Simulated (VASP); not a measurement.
BAsO$_{4}$ (space group I-4): computed properties

Method: r2SCAN meta-GGA, VASP's PBE PAW potentials (set 64) (plane waves; VASP).

For BAsO₄, the space group comes out as I-4 (82) and the cell is a = b = 4.493 Å, c = 6.814 Å, α = β = γ = 90.00°. The volume per atom is 11.46 Å³/atom and the band gap (over mesh and band path) comes out as 5.36 eV. The smallest direct gap (over mesh and band path) is 5.85 eV. The band-edge character comes out as indirect, N to Γ and the density is 3.61 g/cm³.

AsBO$_{4}$ is modelled in the tetragonal space group I-4 (No. 82), Pearson symbol tI12. Lattice parameters: a = 4.493 Å, b = 4.493 Å, c = 6.814 Å, α = 90.00°, β = 90.00°, γ = 90.00°. B on 2d is coordinated by 4 O at 1.470 Å (tetrahedral). As on 2a is surrounded by 4 O at 1.694 Å (tetrahedral). O on 8g is coordinated by 1 B at 1.470 Å and 1 As at 1.694 Å (bent). (Neighbours: up to the widest gap in distance over summed covalent radii, below 1.35, at either atom.)
(The calculation used a cell of 6 atoms; values per cell refer to that cell.)

The structure comes from a computed database's BAsO4 entry (I-4); how it stands against other phases isn't given here. It was relaxed first. Symmetry was kept, so distortions that lower it aren't found.
